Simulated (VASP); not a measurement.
All values below come from rev-vdW-DF2, VASP's PBE PAW potentials (set 64) (plane waves; VASP).

VASP input:

File KPOINTS:
```
Automatic mesh
0
Gamma
7 7 7
0 0 0
```

**INCAR**
```
# general
SYSTEM  =TlBr
PREC    =Accurate
ENCUT   =520
LREAL   =.FALSE.
LASPH   =.TRUE.

# electronic loop
EDIFF   =1E-7
NELM    =100
ALGO    =Normal
LMAXMIX =4

# smearing
ISMEAR  =0
SIGMA   =0.05

# functional
GGA     =MK
LUSE_VDW=.TRUE.
AGGAC   =0.0
PARAM1  =0.1234568
PARAM2  =0.7114
ZAB_VDW =-1.8867

# ions
ISIF    =2

# output
LWAVE   =.FALSE.
LCHARG  =.FALSE.
```

**POSCAR**
```
TlBr
1.0
  3.9722977221   0.0000000000   0.0000000000
  0.0000000000   3.9722977221   0.0000000000
  0.0000000000   0.0000000000   3.9722977221
Tl Br
1 1
direct
  0.0000000000   0.0000000000   0.0000000000
  0.5000000000   0.5000000000   0.5000000000
```

POTCAR, in this order: Tl_d Br (PBE.64 set). Program: vasp_std.

The run wrote:

**OSZICAR**
```
       N       E                     dE             d eps       ncg     rms          rms(c)
DAV:   1     0.106143060767E+03    0.10614E+03   -0.10061E+04   560   0.125E+03
DAV:   2     0.231547898609E+01   -0.10383E+03   -0.10020E+03   704   0.253E+02
DAV:   3    -0.158138345164E+01   -0.38969E+01   -0.38890E+01   626   0.444E+01
DAV:   4    -0.160266607082E+01   -0.21283E-01   -0.21282E-01   656   0.405E+00
DAV:   5    -0.160287730556E+01   -0.21123E-03   -0.21123E-03   668   0.386E-01    0.273E+00
DAV:   6    -0.136454899780E+01    0.23833E+00   -0.43756E-01   656   0.376E+00    0.159E+00
DAV:   7    -0.134247775825E+01    0.22071E-01   -0.13532E-01   572   0.185E+00    0.862E-01
DAV:   8    -0.134288811069E+01   -0.41035E-03   -0.16873E-02   590   0.962E-01    0.130E-01
DAV:   9    -0.134260613772E+01    0.28197E-03   -0.13733E-03   662   0.230E-01    0.646E-02
DAV:  10    -0.134271255802E+01   -0.10642E-03   -0.32533E-04   584   0.111E-01    0.190E-02
DAV:  11    -0.134270948396E+01    0.30741E-05   -0.35121E-05   614   0.445E-02    0.552E-03
DAV:  12    -0.134271001767E+01   -0.53371E-06   -0.23205E-06   614   0.111E-02    0.169E-03
DAV:  13    -0.134271009273E+01   -0.75062E-07   -0.10933E-07   550   0.284E-03
   1 F= -.13427101E+01 E0= -.13427101E+01  d E =-.122478E-10
```

File OUTCAR:
```
------------------------ aborting loop because EDIFF is reached ----------------------------------------
  FORCE on cell =-STRESS in cart. coord.  units (eV):
  Direction    XX          YY          ZZ          XY          YZ          ZX
  --------------------------------------------------------------------------------------
  Total       -0.0138006     -0.0138006     -0.0138006      0.0000000     -0.0000000      0.0000000
  in kB       -0.3527640     -0.3527640     -0.3527640      0.0000000     -0.0000000      0.0000000
  external PRESSURE =      -0.3527640 kB  Pullay stress =       0.0000000 kB
  volume of cell :       62.68
      direct lattice vectors                 reciprocal lattice vectors
     3.972297722  0.000000000  0.000000000     0.251743467  0.000000000  0.000000000
     0.000000000  3.972297722  0.000000000     0.000000000  0.251743467  0.000000000
     0.000000000  0.000000000  3.972297722     0.000000000  0.000000000  0.251743467
  FREE ENERGIE OF THE ION-ELECTRON SYSTEM (eV)
  ---------------------------------------------------
  free  energy   TOTEN  =        -1.3427100927 eV

  energy  without entropy=       -1.3427100927  energy(sigma->0) =       -1.34271009
```
(Selected blocks of OUTCAR.)

The compound is TlBr in the CsCl type structure. It was relaxed first.
